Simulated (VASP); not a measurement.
OSZICAR of a VASP run on MoTe2:

OSZICAR:
```
       N       E                     dE             d eps       ncg     rms          rms(c)
DAV:   1     0.322718332621E+03    0.32272E+03   -0.14607E+04   320   0.913E+02
DAV:   2    -0.160983935714E+02   -0.33882E+03   -0.33488E+03   472   0.199E+02
DAV:   3    -0.542136642029E+02   -0.38115E+02   -0.37864E+02   400   0.732E+01
DAV:   4    -0.561327404873E+02   -0.19191E+01   -0.19151E+01   520   0.180E+01
DAV:   5    -0.561643232218E+02   -0.31583E-01   -0.31531E-01   480   0.272E+00    0.275E+01
DAV:   6    -0.548736968042E+02    0.12906E+01   -0.13008E+01   480   0.125E+01    0.119E+01
DAV:   7    -0.547957025956E+02    0.77994E-01   -0.15855E+01   400   0.138E+01    0.878E+00
DAV:   8    -0.541149924303E+02    0.68071E+00   -0.30653E+00   464   0.631E+00    0.338E+00
DAV:   9    -0.540838740809E+02    0.31118E-01   -0.70013E-01   480   0.311E+00    0.961E-01
DAV:  10    -0.540749410301E+02    0.89331E-02   -0.61067E-02   480   0.980E-01    0.313E-01
DAV:  11    -0.540732799598E+02    0.16611E-02   -0.11037E-02   472   0.407E-01    0.274E-01
DAV:  12    -0.540727736642E+02    0.50630E-03   -0.39105E-03   464   0.230E-01    0.137E-01
DAV:  13    -0.540726303418E+02    0.14332E-03   -0.75815E-04   400   0.922E-02    0.620E-02
DAV:  14    -0.540727288658E+02   -0.98524E-04   -0.54762E-04   408   0.771E-02    0.295E-02
DAV:  15    -0.540729071210E+02   -0.17826E-03   -0.27377E-04   504   0.533E-02    0.497E-02
DAV:  16    -0.540729631590E+02   -0.56038E-04   -0.55389E-05   368   0.258E-02    0.456E-02
DAV:  17    -0.540730263026E+02   -0.63144E-04   -0.35771E-05   336   0.188E-02    0.978E-03
DAV:  18    -0.540730758390E+02   -0.49536E-04   -0.39636E-06   256   0.732E-03    0.599E-03
DAV:  19    -0.540731605041E+02   -0.84665E-04   -0.11911E-05   304   0.102E-02    0.112E-02
DAV:  20    -0.540731789407E+02   -0.18437E-04   -0.30513E-06   256   0.799E-03    0.440E-03
DAV:  21    -0.540731927968E+02   -0.13856E-04   -0.11769E-06   248   0.335E-03    0.247E-03
DAV:  22    -0.540732004586E+02   -0.76618E-05   -0.69966E-07   224   0.235E-03
   1 F= -.57667741E+02 E0= -.57667741E+02  d E =-.576677E+02
       N       E                     dE             d eps       ncg     rms          rms(c)
DAV:   1    -0.540792793638E+02   -0.60866E-02   -0.85783E-02   336   0.117E+00    0.256E-01
DAV:   2    -0.540795652084E+02   -0.28584E-03   -0.43896E-03   360   0.274E-01    0.135E-01
DAV:   3    -0.540795590050E+02    0.62034E-05   -0.15652E-04   464   0.553E-02    0.936E-02
DAV:   4    -0.540795536035E+02    0.54014E-05   -0.12456E-04   432   0.354E-02    0.273E-02
DAV:   5    -0.540795433535E+02    0.10250E-04   -0.13241E-04   400   0.384E-02    0.127E-02
DAV:   6    -0.540795419871E+02    0.13664E-05   -0.66944E-06   208   0.118E-02
   2 F= -.57669734E+02 E0= -.57669734E+02  d E =-.199266E-02
```

Question: Which electronic solver shows in the log?

Answer: It is blocked Davidson (ALGO = Normal, or the opening steps of other solvers). The INCAR had ALGO = Normal.

Question: Can the final energy be trusted as converged?

Answer: Self-consistency was reached. It stopped with EDIFF = 1E-5, NELM = 100, NSW = 70 and EDIFFG = -0.03 after 2 ionic steps (PBE GGA with D3 dispersion (Becke-Johnson damping), plane waves, VASP's PBE PAW potentials (set 64)).

The cell is a thin slab with vacuum, built from MoTe2 (2H layered).
